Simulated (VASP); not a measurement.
Level of theory: r2SCAN meta-GGA, VASP's PBE PAW potentials (set 64) (plane waves; VASP).

VASP ran on this input.

File POSCAR:
```
SnS
1
    0.0000000000     2.9031495273     2.9031495273
    2.9031495273     0.0000000000     2.9031495273
    2.9031495273     2.9031495273    -0.0000000000
Sn S
1 1
Direct
  0.5000000000   0.5000000000   0.5000000000
  1.0000000000   0.0000000000   1.0000000000
```

INCAR:
```
! general
SYSTEM  = SnS
PREC    = Accurate
ENCUT   = 400   ! plane-wave cut-off (eV)
LREAL   = .FALSE.   ! projection in real space or not
LASPH   = .TRUE.   ! aspherical one-centre terms

! electronic loop
EDIFF   = 1E-7   ! SCF stop (eV)
NELM    = 100   ! most electronic steps
ALGO    = Normal   ! blocked Davidson
LMAXMIX = 4
LMIXTAU = .TRUE.

! smearing
ISMEAR  = -5   ! tetrahedra, Bloechl

! functional
METAGGA = R2SCAN

! ions
ISIF    = 2   ! forces and stress, cell fixed

! output
LWAVE   = .FALSE.
LCHARG  = .FALSE.
LORBIT  = 11   ! lm-projected
NEDOS   = 601
```

KPOINTS_OPT:
```
k-points along high-symmetry lines
10
Line-mode
Reciprocal
  0.000000   0.000000   0.000000 ! GAMMA
  0.500000   0.000000   0.500000 ! X

  0.500000   0.000000   0.500000 ! X
  0.625000   0.250000   0.625000 ! U

  0.375000   0.375000   0.750000 ! K
  0.000000   0.000000   0.000000 ! GAMMA

  0.000000   0.000000   0.000000 ! GAMMA
  0.500000   0.500000   0.500000 ! L

  0.500000   0.500000   0.500000 ! L
  0.500000   0.250000   0.750000 ! W

  0.500000   0.250000   0.750000 ! W
  0.500000   0.000000   0.500000 ! X
```

File KPOINTS:
```
Automatic
0
gamma
9 9 9
0 0 0
```

POTCAR, in this order: Sn_d S (PBE.64 set). Program: vasp_std.

The run wrote:

**OSZICAR**
```
       N       E                     dE             d eps       ncg     rms          rms(c)
DAV:   1     0.874408069125E+02    0.87441E+02   -0.92676E+03  1004   0.163E+03
DAV:   2    -0.269840109762E+02   -0.11442E+03   -0.11274E+03  1100   0.357E+02
DAV:   3    -0.370879365876E+02   -0.10104E+02   -0.10024E+02  1244   0.962E+01
DAV:   4    -0.373272833627E+02   -0.23935E+00   -0.23927E+00  1106   0.169E+01
DAV:   5    -0.373346259717E+02   -0.73426E-02   -0.73425E-02  1318   0.286E+00    0.607E+00
DAV:   6    -0.334838509605E+02    0.38508E+01   -0.15572E+00  1184   0.191E+01    0.495E+00
DAV:   7    -0.333876038285E+02    0.96247E-01   -0.48362E-01  1046   0.875E+00    0.169E+00
DAV:   8    -0.334885351043E+02   -0.10093E+00   -0.43027E-01   986   0.710E+00    0.110E+00
DAV:   9    -0.334372029077E+02    0.51332E-01   -0.25418E-01   992   0.488E+00    0.377E-01
DAV:  10    -0.335264807713E+02   -0.89278E-01   -0.48746E-02   986   0.158E+00    0.183E-01
DAV:  11    -0.335315811064E+02   -0.51003E-02   -0.58746E-03  1208   0.708E-01    0.907E-02
DAV:  12    -0.335297140010E+02    0.18671E-02   -0.39210E-03  1004   0.652E-01    0.769E-02
DAV:  13    -0.335317941656E+02   -0.20802E-02   -0.17324E-03  1016   0.450E-01    0.373E-02
DAV:  14    -0.335317478340E+02    0.46332E-04   -0.22502E-04  1130   0.142E-01    0.142E-02
DAV:  15    -0.335317685051E+02   -0.20671E-04   -0.42253E-05  1016   0.621E-02    0.127E-02
DAV:  16    -0.335317629173E+02    0.55878E-05   -0.20619E-06  1290   0.165E-02    0.743E-03
DAV:  17    -0.335317678049E+02   -0.48876E-05   -0.12544E-06  1022   0.131E-02    0.572E-03
DAV:  18    -0.335317682984E+02   -0.49352E-06   -0.11216E-06  1046   0.125E-02    0.339E-03
DAV:  19    -0.335317681358E+02    0.16264E-06   -0.28489E-07  1016   0.492E-03    0.908E-04
DAV:  20    -0.335317677698E+02    0.36605E-06   -0.26265E-08   532   0.179E-03    0.889E-04
DAV:  21    -0.335317680109E+02   -0.24112E-06   -0.92061E-09   562   0.112E-03    0.425E-04
DAV:  22    -0.335317677127E+02    0.29819E-06   -0.61699E-09   520   0.106E-03    0.956E-05
DAV:  23    -0.335317677326E+02   -0.19916E-07   -0.80341E-10   526   0.362E-04
   1 F= -.33531768E+02 E0= -.33531768E+02  d E =0.000000E+00
       N       E                     dE             ncg
       N       E                     dE             ncg
```

**OUTCAR**
```
------------------------ aborting loop because EDIFF is reached ----------------------------------------
  FORCE on cell =-STRESS in cart. coord.  units (eV):
  Direction    XX          YY          ZZ          XY          YZ          ZX
  --------------------------------------------------------------------------------------
  Total        0.0321070      0.0321070      0.0321070      0.0000000      0.0000000      0.0000000
  in kB        1.0511677      1.0511677      1.0511677      0.0000000      0.0000000      0.0000000
  external PRESSURE =       1.0511677 kB  Pullay stress =       0.0000000 kB
  volume of cell :       48.94
      direct lattice vectors                 reciprocal lattice vectors
     0.000000000  2.903149527  2.903149527    -0.172226747  0.172226747  0.172226747
     2.903149527  0.000000000  2.903149527     0.172226747 -0.172226747  0.172226747
     2.903149527  2.903149527  0.000000000     0.172226747  0.172226747 -0.172226747
 POSITION                                       TOTAL-FORCE (eV/Angst)
 -----------------------------------------------------------------------------------
      2.90315      2.90315      2.90315        -0.000000     -0.000000     -0.000000
      0.00000      0.00000      0.00000         0.000000      0.000000      0.000000
 -----------------------------------------------------------------------------------
    total drift:                                0.000000      0.000000      0.000000
  FREE ENERGIE OF THE ION-ELECTRON SYSTEM (eV)
  ---------------------------------------------------
  free  energy   TOTEN  =       -33.5317677326 eV

  energy  without entropy=      -33.5317677326  energy(sigma->0) =      -33.53176773

 total charge

# of ion       s       p       d       tot
------------------------------------------
    1        1.387   0.644   9.996  12.027
    2        1.347   2.332   0.000   3.679
--------------------------------------------------
tot          2.734   2.976   9.996  15.706
```
(Selected blocks of OUTCAR.)

The structure comes from a computed database's SnS entry (Fm-3m); how it stands against other phases isn't given here. It was relaxed first.
